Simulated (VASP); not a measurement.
Here is the system:

```
CELL_PARAMETERS angstrom
      2.12021     1.22410     6.73594
     -2.12021     1.22410     6.73594
      0.00000    -2.44820     6.73594
ATOMIC_POSITIONS crystal
  Ag 0.50000 0.50000 0.50000
  Sb 0.00000 0.00000 0.00000
  Te 0.24325 0.24325 0.24325
  Te 0.75675 0.75675 0.75675
```

Level of theory: LDA (Ceperley-Alder, Perdew-Zunger), VASP's LDA PAW potentials (set 64) (plane waves; VASP). Settings: 400 eV cut-off, Gaussian smearing of 0.050 eV, potentials Ag Sb Te.

### Question
Give the energies of bands 4 to 17 at the high-symmetry points, in eV from the Fermi level.

### Answer

```
band      Γ      T     H2      L     S0      F
----  -----  -----  -----  -----  -----  -----
4     -5.23  -5.32  -5.78  -6.13  -5.63  -5.86
5     -5.23  -5.24  -5.42  -5.54  -5.56  -5.10
6     -4.64  -5.24  -5.34  -5.25  -5.25  -4.95
7     -4.51  -4.51  -4.73  -4.38  -4.75  -4.80
8     -4.51  -4.51  -4.65  -4.37  -4.69  -4.36
9     -2.25  -3.42  -4.29  -4.00  -4.30  -4.35
10    -1.95  -1.56  -4.00  -3.64  -4.22  -3.77
11    -1.95  -1.56  -3.67  -2.83  -3.40  -3.63
12    -1.87  -1.32  -2.51  -2.67  -2.99  -3.50
13    -0.54  -1.32  -2.45  -2.44  -2.16  -0.44
14    -0.54  -0.17  -0.76  -1.70  -0.92  -0.36
15     0.79   0.32   0.19  -0.45   1.20   0.85
16     0.79   1.61   2.65   2.98   1.59   0.99
17     0.94   1.61   3.16   3.51   3.37   1.38
```

It has no gap at this level: it comes out as a metal or semimetal.

The structure comes from a computed database's AgSbTe2 entry (R-3m); how it stands against other phases isn't given here. It was relaxed first, which changed the volume by -9 %.
